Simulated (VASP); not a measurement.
# YF₃: screened Coulomb integrals of an active space by constrained RPA

YF₃, molecule in box, 4 atoms in the cell. PBE, constrained RPA for the effective Coulomb interaction; PAW potentials F_GW, Y_sv_GW (PBE set).

Room added around the molecule (Å): 8; Target states: HOMO-1 to LUMO+2; Empty bands asked for: 356; Cutoff of the response function (eV): 80.

## Input

INCAR.step1:
```
SYSTEM = YF3
ALGO = Normal
EDIFF = 1E-7
ENCUT = 490
GGA = PE
ISMEAR = -1
LASPH = .True.
LCHARG = .False.
LWAVE = .True.
NELM = 150
PREC = Accurate
SIGMA = 0.02
```

INCAR.step2, as INCAR.step1 but for:
```
- NELM = 150
+ LOPTICS = .True.
+ NBANDS = 372
+ NELM = 40
+ NELMIN = 12
```

INCAR.step3:
```
SYSTEM = YF3
  ALGO = CRPA
  ENCUT = 490
  ENCUTGW = 80
  GGA = PE
  ISMEAR = -1
  LASPH = .True.
  LCHARG = .False.
  LOCALIZED_BASIS = BLOCH
  LWAVE = .False.
  NBANDS = 372
  NCRPA_BANDS = 15 16 17 18 19
  NTARGET_STATES = 15 16 17 18 19
  PREC = Accurate
  PRECFOCK = Fast
  SIGMA = 0.02
```

KPOINTS:
```
k-points
0
Gamma
  1 1 1
```

POSCAR:
```
YF3
1.0
    9.5200000000      0.0000000000      0.0000000000
    0.0000000000     11.0100000000      0.0000000000
    0.0000000000      0.0000000000     11.3000000000
F Y
3 1
Direct
    0.4862657500      0.5606040000      0.6458230100
    0.5798371900      0.3632198000      0.4211681400
    0.4201628100      0.6367802000      0.3541769900
    0.4953834000      0.5201862000      0.4737433700
```

Commands (each step's output is kept before the next begins):
```
cat potpaw_PBE.64/F_GW/POTCAR potpaw_PBE.64/Y_sv_GW/POTCAR > POTCAR
cp INCAR.step1 INCAR
mpirun -np 4 vasp_std > vasp.out
cp INCAR.step2 INCAR
mpirun -np 4 vasp_std > vasp.out
cp INCAR.step3 INCAR
mpirun -np 4 vasp_std > vasp.out
```

## Result

- Screened Coulomb integral, mean over all pairs of target states (eV): 7.06
- Bare Coulomb integral, mean over all pairs (eV): 8.23

Target levels:

| Band | Energy (eV) | Occupation |
|---|---|---|
| 15 | -8.16 | 1.00 |
| 16 | -8.16 | 1.00 |
| 17 | -2.65 | 0.00 |
| 18 | -0.82 | 0.00 |
| 19 | -0.81 | 0.00 |

Screened density-density integrals (eV):

| Band | 15 | 16 | 17 | 18 | 19 |
|---|---|---|---|---|---|
| 15 | 8.23 | 7.53 | 5.88 | 6.74 | 6.72 |
| 16 | 7.53 | 8.22 | 5.88 | 6.70 | 6.76 |
| 17 | 5.88 | 5.88 | 7.12 | 7.07 | 7.08 |
| 18 | 6.74 | 6.70 | 7.07 | 8.39 | 7.73 |
| 19 | 6.72 | 6.76 | 7.08 | 7.73 | 8.46 |

Screened exchange integrals (eV):

| Band | 15 | 16 | 17 | 18 | 19 |
|---|---|---|---|---|---|
| 15 | 8.23 | 0.35 | 0.02 | 0.07 | 0.05 |
| 16 | 0.35 | 8.22 | 0.02 | 0.05 | 0.07 |
| 17 | 0.02 | 0.02 | 7.12 | 0.40 | 0.39 |
| 18 | 0.07 | 0.05 | 0.40 | 8.39 | 0.35 |
| 19 | 0.05 | 0.07 | 0.39 | 0.35 | 8.46 |

Bare density-density integrals (eV):

| Band | 15 | 16 | 17 | 18 | 19 |
|---|---|---|---|---|---|
| 15 | 10.73 | 9.98 | 6.08 | 7.28 | 7.26 |
| 16 | 9.98 | 10.72 | 6.08 | 7.24 | 7.30 |
| 17 | 6.08 | 6.08 | 8.20 | 8.42 | 8.45 |
| 18 | 7.28 | 7.24 | 8.42 | 10.34 | 9.54 |
| 19 | 7.26 | 7.30 | 8.45 | 9.54 | 10.43 |

Limits: bands 15 and 16 have equal energies, and equal levels are mixed arbitrarily, so single integrals with them aren't fixed.

VASP 6.6.1 took 127 s on 4 cores (Intel Xeon 6975P-C (Granite Rapids)), a shared host.
